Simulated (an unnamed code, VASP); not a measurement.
# InGaCu2S4: VASP beside the unnamed code, part 2 of 2

Aim: how closely do two programs agree when they are given the same cell, functional and k mesh? The cell is invented: As first built, before any earlier steps moved the atoms or strained the cell (in the runner's words): Cu for Ag, S for Te in the InGaAg2Te4 structure of space group I-4. It may not be a known or stable phase. The cell is taken from a series of runs on this material, whose earlier steps may have relaxed, scaled, displaced or heated it; both programs get it as it stands.

VASP 6.6.1 and the unnamed code.

So far: The starting structure; VASP: single point, PBEsol, pair 1; the unnamed code: single point, PBEsol, pair 1; Side by side.

## Step 5: unnamed code: single point, PBEsol, pair 2

Level of this step: the unnamed code beside VASP: Kohn-Sham DFT, plane waves, PBEsol (unnamed code).

A single point takes one fixed geometry, so differences don't come from the geometry; what else differs is listed under the comparison.

The cell is taken from a series of runs on this material, whose earlier steps may have relaxed, scaled, displaced or heated it; both programs get it as it stands.

Input file input.yaml:

```yaml
crystal:
  lattice:
    - [-2.7086452373, 2.7086452373, 5.4202359867]
    - [2.7086452373, -2.7086452373, 5.4202359867]
    - [2.7086452373, 2.7086452373, -5.4202359867]
  atoms:
    - { symbol: In, position: [0.5, 0.5, 0.0] }
    - { symbol: Ga, position: [0.75, 0.25, 0.5] }
    - { symbol: Cu, position: [0.25, 0.75, 0.5] }
    - { symbol: Cu, position: [0.0, 0.0, 0.0] }
    - { symbol: S, position: [0.6343223467, 0.6322131653, 0.5295350419] }
    - { symbol: S, position: [0.1026781234, 0.1047873048, 0.4704649581] }
    - { symbol: S, position: [0.8952126952, 0.3656776533, 0.9978908186] }
    - { symbol: S, position: [0.3677868347, 0.8973218766, 0.0021091814] }
kpoints:
  mp_grid: { grid: [6, 6, 6] }
  band_path: { path: [VBM, CBM], npoints: 30 }
scf:
  occupations: { method: fixed }
hamiltonian:
  xc: pbesol
output:
  eigenvalues: true
```

Command:

```sh
dft run input.yaml --threads 2 --pin off --max-ram 4096MiB --backend cpu --events-out ev --progress --plain --runs-dir out
```

Numbers of over 12 decimals in the logs are rounded to 6 here.

Output:

```text
[...]
Crystal: 8 atoms, lattice volume = 159.068 Å³
Basis set: ecut = 420 eV, 3075 PW (Γ)
Bands: 53, of which v1, the nominal top of the filled ones, is band 44 counted from 1 (43 counted from 0)
Symmetry: 4 space group operations
[...]
k-points: 36 of 216 (time reversal used)
[...]
--- Band table (eV; the first three rows and the last of 36) ---
  k-point 0: bands = [... 40 lower, 6.5493, 7.9708, 7.9708, 8.0119, 8.3877, 10.1014, 10.4877, 12.1142, ... 5 higher]
  k-point 1: bands = [... 40 lower, 6.6828, 7.1449, 7.7392, 7.9078, 9.3811, 10.3805, 11.0972, 11.9393, ... 5 higher]
  k-point 2: bands = [... 40 lower, 6.8842, 7.0122, 7.4145, 7.7476, 9.8710, 10.2202, 11.3234, 11.7014, ... 5 higher]
  k-point 35: bands = [... 40 lower, 6.8736, 6.9560, 7.1863, 7.1863, 9.9457, 10.0863, 10.0863, 10.3548, ... 5 higher]
[key lines of the parts left out:]
SCF converged after 10 iterations
Free energy (F): -25990.151854 eV
Fermi energy:    8.011887 eV
```

It took 40 s on 2 threads of Arm Neoverse V2, shared host; peak memory 0.54 GiB.

## Step 6: VASP: single point, PBEsol, pair 2

The same cell, functional and mesh now go to VASP, with its own data sets.

Input file INCAR:

```
SYSTEM = InGaCu2S4
PREC = Accurate
ENCUT = 520
EDIFF = 1E-06
NELM = 120
ISMEAR = 0
SIGMA = 0.01
LREAL = .FALSE.
ALGO = Normal
GGA = PS
NBANDS = 44
LASPH = .TRUE.
LORBIT = 11
LWAVE = .FALSE.
LCHARG = .FALSE.
ISIF = 2
GGA_COMPAT = .FALSE.
EFERMI = MIDGAP
KPAR = 2
```

Input file POSCAR:

```
InGaCu2S4
1.0
   -2.7086452373      2.7086452373      5.4202359867
    2.7086452373     -2.7086452373      5.4202359867
    2.7086452373      2.7086452373     -5.4202359867
In Ga Cu S
1 1 2 4
Direct
    0.5000000000      0.5000000000      0.0000000000
    0.7500000000      0.2500000000      0.5000000000
    0.2500000000      0.7500000000      0.5000000000
    0.0000000000      1.0000000000      0.0000000000
    0.6343223467      0.6322131653      0.5295350419
    0.1026781234      0.1047873048      0.4704649581
    0.8952126952      0.3656776533      0.9978908186
    0.3677868347      0.8973218766      0.0021091814
```

Input file KPOINTS:

```
Automatic mesh
0
Gamma
6 6 6
0 0 0
```

Potentials, in the order of the species: In_d, Ga_d, Cu and S (PBE family, release 64).

Command:

```sh
mpirun -np 2 vasp_std
```

Output:

```text
[banner, memory and clock lines left out]
running    2 mpi-ranks, on    1 nodes
[...]
[... a notice as in an earlier step ...]

 LDA part: xc-table for (Slater+PW92), standard interpolation
 POSCAR, INCAR and KPOINTS ok, starting setup
[...]
entering main loop
       N       E                     dE             d eps       ncg     rms          rms(c)
DAV:   1     0.747332246903E+03    0.74733E+03   -0.31844E+04  3184   0.215E+03
DAV:   2     0.103142770574E+03   -0.64419E+03   -0.62536E+03  3176   0.548E+02
DAV:   3    -0.280368203773E+02   -0.13118E+03   -0.12806E+03  3984   0.229E+02
DAV:   4    -0.391116070591E+02   -0.11075E+02   -0.10940E+02  4784   0.662E+01
[...]
DAV:  14    -0.368969147247E+02   -0.86026E-05   -0.56365E-05  4384   0.633E-02    0.278E-02
DAV:  15    -0.368969119204E+02    0.28043E-05   -0.16646E-05  3868   0.110E-01    0.117E-02
DAV:  16    -0.368969117049E+02    0.21551E-06   -0.82698E-06  3580   0.607E-02
   1 F= -.36896912E+02 E0= -.36896912E+02  d E =0.000000E+00
```

From OUTCAR (step 6):

```text
  Total       -1.3367862     -1.3367862     -1.3635645     -0.0000001      0.0000000      0.0000000
  in kB      -13.4644954    -13.4644954    -13.7342142     -0.0000011      0.0000000      0.0000000
  external PRESSURE =     -13.5544017 kB  Pullay stress =       0.0000000 kB

 POSITION                                       TOTAL-FORCE (eV/Angst)
 -----------------------------------------------------------------------------------
      0.00000      0.00000      5.42024        -0.000000     -0.000000     -0.000000
      0.00000      2.70865      2.71012        -0.000000     -0.000000     -0.000000
      2.70865      0.00000      2.71012        -0.000000     -0.000000      0.000000
      0.00000      0.00000      0.00000         0.000000     -0.000000      0.000000
      1.42861      1.44004      3.99472         0.179513     -0.026331      0.020166
      1.28004      1.26861     -1.42552        -0.179513      0.026331      0.020166
      1.26861      4.13725      1.42552         0.026331      0.179513     -0.020166
      1.44004     -1.42861      6.84576        -0.026331     -0.179513     -0.020166
 -----------------------------------------------------------------------------------
    total drift:                                0.000006      0.000006      0.000007

  FREE ENERGIE OF THE ION-ELECTRON SYSTEM (eV)
  ---------------------------------------------------
  free  energy   TOTEN  =       -36.8969117049 eV

  energy  without entropy=      -36.8969117049  energy(sigma->0) =      -36.89691170

[... 1 part as in an earlier step ...]

[... 2 further parts left out ...]
[key lines of the parts left out:]
E-fermi :   5.2850
```

The run ends at a pressure of -1.36 GPa, with forces up to 0.18 eV/Å.

## Step 7: Comparison

What differs besides the data sets and the points named for the pairs above, as far as they apply: the data sets hold 88 valence electrons in the unnamed code (on its default PAW (the set named soft_2) files) and 72 in VASP. Total energies have different zeros and are not compared.

The two programs side by side:

```
              quantity  unnamed  VASP  difference
gap on the k mesh (eV)   0.376  0.401      -0.025
```

A gap on the mesh is an upper bound, since the band edges may lie between its points.

## Step 8: VASP: single point, r2SCAN

A single point takes one fixed geometry, so differences don't come from the geometry; what else differs is listed under the comparison.

Input file INCAR:

```
SYSTEM = InGaCu2S4
PREC = Accurate
ENCUT = 580
EDIFF = 1E-06
NELM = 120
ISMEAR = 0
SIGMA = 0.01
LREAL = .FALSE.
ALGO = Normal
METAGGA = R2SCAN
LASPH = .TRUE.
NBANDS = 44
LORBIT = 11
LWAVE = .FALSE.
LCHARG = .FALSE.
ISIF = 2
GGA_COMPAT = .FALSE.
EFERMI = MIDGAP
LMIXTAU = .TRUE.
KPAR = 2
```

Input file POSCAR:

```
InGaCu2S4
1.0
    5.4172904750      0.0000000000      0.0000000000
    0.0000000000      5.4172904750      0.0000000000
    2.7086452370      2.7086452370      5.4202359870
In Ga Cu S
1 1 2 4
Direct
    0.5000000000      0.5000000000      0.0000000000
    0.7500000000      0.2500000000      0.5000000000
    0.2500000000      0.7500000000      0.5000000000
    0.0000000000      0.0000000000      0.0000000000
    0.8952126952      0.8973218766      0.7370004701
    0.3677868347      0.3656776533      0.7370004701
    0.1026781234      0.6322131653      0.2629995299
    0.6343223467      0.1047873048      0.2629995299
```

KPOINTS is that of step 6.

Command:

```sh
mpirun -np 2 vasp_std
```

Output:

```text
[banner, memory and clock lines left out]
running    2 mpi-ranks, on    1 nodes
[...]
[... a notice as in an earlier step ...]

 LDA part: xc-table for (None), standard interpolation
 POSCAR, INCAR and KPOINTS ok, starting setup
[...]
entering main loop
       N       E                     dE             d eps       ncg     rms          rms(c)
DAV:   1     0.728454484533E+03    0.72845E+03   -0.34816E+04  3188   0.239E+03
DAV:   2     0.460446292520E+02   -0.68241E+03   -0.66249E+03  3184   0.594E+02
DAV:   3    -0.948848767735E+02   -0.14093E+03   -0.13722E+03  3924   0.246E+02
DAV:   4    -0.107301737692E+03   -0.12417E+02   -0.12275E+02  4752   0.713E+01
[...]
DAV:  17    -0.930978121464E+02   -0.16411E-03   -0.18967E-04  4384   0.127E-01    0.262E-02
DAV:  18    -0.930978142256E+02   -0.20792E-05   -0.25687E-05  4560   0.492E-02    0.209E-02
DAV:  19    -0.930978140005E+02    0.22515E-06   -0.15444E-06  2440   0.973E-03
   1 F= -.93097814E+02 E0= -.93097814E+02  d E =0.000000E+00
```

OUTCAR, selected parts (step 8):

```text
  Total        0.1054986      0.1054986      0.1151644      0.0000074     -0.0000000     -0.0000000
  in kB        1.0626120      1.0626120      1.1599687      0.0000743     -0.0000000     -0.0000000
  external PRESSURE =       1.0950643 kB  Pullay stress =       0.0000000 kB

 POSITION                                       TOTAL-FORCE (eV/Angst)
 -----------------------------------------------------------------------------------
      2.70865      2.70865      0.00000        -0.000000     -0.000000      0.000000
      5.41729      2.70865      2.71012        -0.000000     -0.000000      0.000000
      2.70865      5.41729      2.71012        -0.000000     -0.000000      0.000000
      0.00000      0.00000      0.00000        -0.000000     -0.000000      0.000000
      6.84590      6.85733      3.99472        -0.006206     -0.005104      0.006432
      3.98868      3.97725      3.99472         0.006206      0.005104      0.006432
      1.26861      4.13725      1.42552         0.005104     -0.006206     -0.006432
      4.14868      1.28004      1.42552        -0.005104      0.006206     -0.006432
 -----------------------------------------------------------------------------------
    total drift:                               -0.000074     -0.000010     -0.000091

  FREE ENERGIE OF THE ION-ELECTRON SYSTEM (eV)
  ---------------------------------------------------
  free  energy   TOTEN  =       -93.0978140005 eV

  energy  without entropy=      -93.0978140005  energy(sigma->0) =      -93.09781400

[... 1 part as in an earlier step ...]

[... 2 further parts left out ...]
[key lines of the parts left out:]
E-fermi :   5.4966
```

The run ends at a pressure of 0.11 GPa, with forces up to 0.010 eV/Å.

## Step 9: unnamed code: single point, r2SCAN

The same cell, functional and mesh now go to the unnamed code, which takes its cutoff from its data sets.

The cell is taken from a series of runs on this material, whose earlier steps may have relaxed, scaled, displaced or heated it; both programs get it as it stands.

Input file input.yaml:

```yaml
crystal:
  lattice:
    - [5.417290475, 0.0, 0.0]
    - [0.0, 5.417290475, 0.0]
    - [2.708645237, 2.708645237, 5.420235987]
  atoms:
    - { symbol: In, position: [0.5, 0.5, 0.0] }
    - { symbol: Ga, position: [0.75, 0.25, 0.5] }
    - { symbol: Cu, position: [0.25, 0.75, 0.5] }
    - { symbol: Cu, position: [0.0, 0.0, 0.0] }
    - { symbol: S, position: [0.8952126952, 0.8973218766, 0.7370004701] }
    - { symbol: S, position: [0.3677868347, 0.3656776533, 0.7370004701] }
    - { symbol: S, position: [0.1026781234, 0.6322131653, 0.2629995299] }
    - { symbol: S, position: [0.6343223467, 0.1047873048, 0.2629995299] }
kpoints:
  mp_grid: { grid: [6, 6, 6] }
scf:
  occupations: { method: fixed }
hamiltonian:
  xc: r2scan
output:
  eigenvalues: true
  transmission: { leads: [[0, 0]], kmesh: [6, 6], e_range: [0.4, 0.41], de: 0.05 }
```

Command:

```sh
dft run input.yaml --threads 2 --pin off --max-ram 4096MiB --backend cpu --events-out ev --progress --plain --runs-dir out
```

Output:

```text
[...]
Crystal: 8 atoms, lattice volume = 159.068 Å³
Basis set: ecut = 500 eV, 4035 PW (Γ), exchange–correlation on 160×160×200 points (64 copies of the dense FFT grid, shifted against one another)
Bands: 53, of which v1, the nominal top of the filled ones, is band 44 counted from 1 (43 counted from 0)
Symmetry: 4 space group operations
[...]
k-points: 36 of 216 (time reversal used)
[...]
energies   : 1 from 0.400000 to 0.400000 eV about the Fermi level; the leads are filled to 0.395894 eV, and channels, transmission and decay are at 0.400000 eV
[...]
channels       : 0.000000e0 a spin
    conductance    : none, crystal 0 has no channel at the energies, or these end too early or step too widely for 300 K: set another output.transmission.e_range or a lower de, or, where they end at an eighth of basis.ecutwfc, a higher one
    slowest decay  : 0.0884 /Å at (0.0000, 0.0000)
[key lines of the parts left out:]
SCF converged after 10 iterations
Free energy (F): -26293.208145 eV
Fermi energy:    8.019776 eV
```

Elapsed: 1.8 min, on 2 threads of Arm Neoverse V2, shared host; peak memory 1.7 GiB.

## Step 10: Comparison

What differs besides the data sets and the points named for the pairs above, as far as they apply: VASP keeps PBE cores, the unnamed code makes them for the functional; the data sets hold 88 valence electrons in the unnamed code (on its default PAW (the set named soft_2) files) and 72 in VASP; the cutoff is 500 eV in the unnamed code and 580 eV in VASP. Total energies have different zeros and are not compared.

Both answers:

```
              quantity  unnamed  VASP  difference
gap on the k mesh (eV)   0.792  0.810      -0.019
```

A gap on the mesh is an upper bound, since the band edges may lie between its points.

## Step 11: Outcome

```yaml
difference_in_gap_on_the_k_mesh_single_point_pbesol_pair_1: -0.025 eV
difference_in_gap_on_the_k_mesh_single_point_pbesol_pair_2: -0.025 eV
difference_in_gap_on_the_k_mesh_single_point_r2scan: -0.019 eV
```

The difference in gap on the k mesh is -0.025 eV (single point, PBEsol, pair 1), within the 0.08 eV picked in this series as the mark of a large difference. The data sets hold unlike numbers of valence electrons (88 in the unnamed code and 72 in VASP), so part of the differences may come from the potentials. 1 further pair of this series is not shown here. How closely two codes agree says nothing of how well the functional describes the real material.

[Lines on the potential files, build, host, timing and source positions are cut from VASP's logs without a mark.]

[Logs are printed without paths, hosts, clocks, repeated set-up lines and the standing remarks that a program may print on its own settings, such as how far it seeks lower states.]

[Hosts, paths, dates, database ids (printed as entryN), source tags and the programs' standing remarks are cut or masked in the printed files.]

[VASP runs that did not converge can be left out without a line of their own.]
